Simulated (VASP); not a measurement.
Output of a VASP run:

OSZICAR:
```
       N       E                     dE             d eps       ncg     rms          rms(c)
DAV:   1     0.395088881476E+03    0.39509E+03   -0.29005E+04  1320   0.163E+03
DAV:   2    -0.158135353951E+01   -0.39667E+03   -0.38537E+03  1466   0.363E+02
DAV:   3    -0.252265125450E+02   -0.23645E+02   -0.23423E+02  1499   0.870E+01
DAV:   4    -0.255165828631E+02   -0.29007E+00   -0.28960E+00  1411   0.103E+01
DAV:   5    -0.255197402070E+02   -0.31573E-02   -0.31556E-02  1544   0.105E+00    0.212E+01
DAV:   6    -0.217302100311E+02    0.37895E+01   -0.25026E+01  1632   0.367E+01    0.124E+01
DAV:   7    -0.214416574165E+02    0.28855E+00   -0.23257E+00  1427   0.126E+01    0.891E+00
DAV:   8    -0.215551907376E+02   -0.11353E+00   -0.16025E+00  1422   0.681E+00    0.409E+00
DAV:   9    -0.214240944760E+02    0.13110E+00   -0.38413E-01  1687   0.391E+00    0.103E+00
DAV:  10    -0.214213655968E+02    0.27289E-02   -0.45272E-02  1368   0.118E+00    0.209E-01
DAV:  11    -0.214213639689E+02    0.16279E-05   -0.93200E-04  1561   0.176E-01    0.135E-01
DAV:  12    -0.214213925833E+02   -0.28614E-04   -0.15513E-04  1385   0.995E-02    0.445E-02
DAV:  13    -0.214213750815E+02    0.17502E-04   -0.96181E-05  1969   0.783E-02    0.135E-02
DAV:  14    -0.214213756341E+02   -0.55261E-06   -0.99137E-06  1338   0.198E-02    0.106E-02
DAV:  15    -0.214213751641E+02    0.46996E-06   -0.36355E-06  1474   0.110E-02    0.134E-03
DAV:  16    -0.214213750609E+02    0.10319E-06   -0.28959E-07  1101   0.422E-03    0.129E-03
DAV:  17    -0.214213751090E+02   -0.48038E-07   -0.29459E-08   734   0.164E-03
   1 F= -.23315468E+02 E0= -.23315468E+02  d E =0.000000E+00
```

File OUTCAR:
```
------------------------ aborting loop because EDIFF is reached ----------------------------------------
 Edisp (eV)   -1.89409
  FORCE on cell =-STRESS in cart. coord.  units (eV):
  Direction    XX          YY          ZZ          XY          YZ          ZX
  --------------------------------------------------------------------------------------
  Total       0.06783     0.06783     0.06783     0.00000     0.00000     0.00000
  in kB       1.01422     1.01422     1.01422     0.00000     0.00000     0.00000
  external pressure =        1.01 kB  Pullay stress =        0.00 kB
  volume of cell :      107.15
      direct lattice vectors                 reciprocal lattice vectors
     4.749620425  0.000000000  0.000000000     0.210543140  0.000000000  0.000000000
     0.000000000  4.749620425  0.000000000     0.000000000  0.210543140  0.000000000
     0.000000000  0.000000000  4.749620425     0.000000000  0.000000000  0.210543140
  FREE ENERGIE OF THE ION-ELECTRON SYSTEM (eV)
  ---------------------------------------------------
  free  energy   TOTEN  =       -23.3154683581 eV

  energy  without entropy=      -23.3154683581  energy(sigma->0) =      -23.31546836

 total charge

# of ion       s       p       d       tot
------------------------------------------
    1        0.393   0.240   9.191   9.824
    2        0.393   0.240   9.191   9.824
    3        0.393   0.240   9.191   9.824
    4        0.393   0.240   9.191   9.824
    5        1.547   3.402   0.000   4.949
    6        1.547   3.402   0.000   4.949
--------------------------------------------------
tot          4.667   7.764  36.764  49.195

 Electric field gradients after diagonalization (V/A^2)
 (convention: |V_zz| > |V_xx| > |V_yy|)
----------------------------------------------------------------------
 ion       V_xx      V_yy      V_zz     asymmetry (V_yy - V_xx)/ V_zz
----------------------------------------------------------------------
   1      86.781    86.781  -173.561       0.000
   2      86.781    86.781  -173.561       0.000
   3      86.781    86.781  -173.561       0.000
   4      86.781    86.781  -173.561       0.000
   5      -0.000    -0.000    -0.000      -0.062
   6      -0.000    -0.000    -0.000      -0.191
```
(Selected blocks of OUTCAR.)

**POSCAR**
```
Ag2O
1
    4.7496204246     0.0000000000     0.0000000000
    0.0000000000     4.7496204246    -0.0000000000
    0.0000000000    -0.0000000000     4.7496204246
Ag O
4 2
Direct
  0.7500000000   0.2500000000   0.7500000000
  0.2500000000   0.7500000000   0.7500000000
  0.7500000000   0.7500000000   0.2500000000
  0.2500000000   0.2500000000   0.2500000000
  0.0000000000   0.0000000000   0.0000000000
  0.5000000000   0.5000000000   0.5000000000
```

**Question.** Reconstruct the remaining input files.

**Answer.** One answer among several that fit: the input of the run itself, PBE GGA with D3 dispersion (Becke-Johnson damping), plane waves, VASP's PBE PAW potentials (set 64).

**KPOINTS**
```
Automatic
0
gamma
7 7 7
```

### INCAR
```
SYSTEM = Ag2O
PREC = Accurate
ENCUT = 520
EDIFF = 1E-7
NELM = 100
ALGO = Normal
LREAL = .FALSE.
LASPH = .TRUE.
ISMEAR = -5
GGA = PE
IVDW = 12
LMAXMIX = 4
LWAVE = .FALSE.
LCHARG = .TRUE.
LORBIT = 11
NEDOS = 601
ISIF = 2
LEFG = .TRUE.
```

POTCAR, in this order: Ag O (PBE.64 set). Program: vasp_std.

For a metal the tetrahedron method with Blöchl corrections gives inexact stress and forces.

The compound is Ag2O in the cuprite structure. It was relaxed first.
